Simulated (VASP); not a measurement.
```
CELL_PARAMETERS angstrom
      0.00000     2.16711     2.14544
      2.16711     0.00000     2.14544
      2.16711     2.16711     0.00000
ATOMIC_POSITIONS crystal
  Ti 0.00000 0.00000 0.00000
  C  0.50000 0.50000 0.50000
```

The numbers are results of PBE GGA, VASP's PBE PAW potentials (set 64) (plane waves; VASP), not measurements. Run with 600 eV cut-off, 14×14×14 Γ-centred mesh, first-order Methfessel-Paxton smearing of 0.10 eV, potentials Ti_sv C.

Give the stress tensor in GPa (positive for a compressed cell).

```
1.12  0.00  0.00
0.00  1.12  0.00
0.00  0.00  5.21
```
The pressure is its mean diagonal, 2.48 GPa.

The compound is TiC in the rock salt structure. This cell was strained or had an atom moved on purpose.
